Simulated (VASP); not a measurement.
## TaC (space group Fm-3m): computed properties

Computed with SCAN meta-GGA, VASP's PBE PAW potentials (set 64) (plane waves; VASP 6.6.1).

- space group = Fm-3m (225)
- cell = a = 4.446 Å, b = 4.446 Å, c = 4.446 Å, α = 90.00°, β = 90.00°, γ = 90.00°
- volume per atom = 10.99 Å³/atom
- band gap (over mesh and band path) = none (metal, semimetal or under 0.01 eV)
- band gap with spin-orbit coupling = none (metallic)
- density = 14.58 g/cm³

```
CELL_PARAMETERS angstrom
      0.00000     2.22317     2.22317
      2.22317     0.00000     2.22317
      2.22317     2.22317     0.00000
ATOMIC_POSITIONS crystal
  Ta 0.00000 0.00000 0.00000
  C  0.50000 0.50000 0.50000
```

Unless said otherwise, spin-orbit coupling is left out, though it shifts the bands of the heavy elements here.

The structure comes from a measured TaC entry (Fm-3m) of the Crystallography Open Database, whose conditions weren't checked. It was relaxed first. Symmetry was kept, so distortions that lower it aren't found. The electron count is odd and the run is not spin-polarised, which forces a metal.
